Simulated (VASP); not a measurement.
A 63-atom supercell of AlAs (zinc blende) holds As vacancy in charge state +1. It is relaxed twice, with the total moment held at 0 and at 2 μB. Level of theory: PBE GGA, VASP's PBE PAW potentials (set 64) (plane waves; VASP). Settings: PREC = Normal, LREAL = Auto, ISYM = 0, NELECT = 250.0, EDIFF = 1E-5, 400 eV cut-off, 1×1×1 Γ-centred mesh, Gaussian smearing of 0.050 eV, potentials Al As.

The cell is charged, with a uniform compensating background. The supercell is sampled at Γ alone, which is coarse: total energies, pressure and levels can be off, energies of defects by several tenths of an eV.

### Question
Which spin state lies lower, and by how much?

### Answer
The state with 0 μB lies lower, by 1.54 eV.

The cell is a supercell with a defect, built from AlAs (zinc blende).
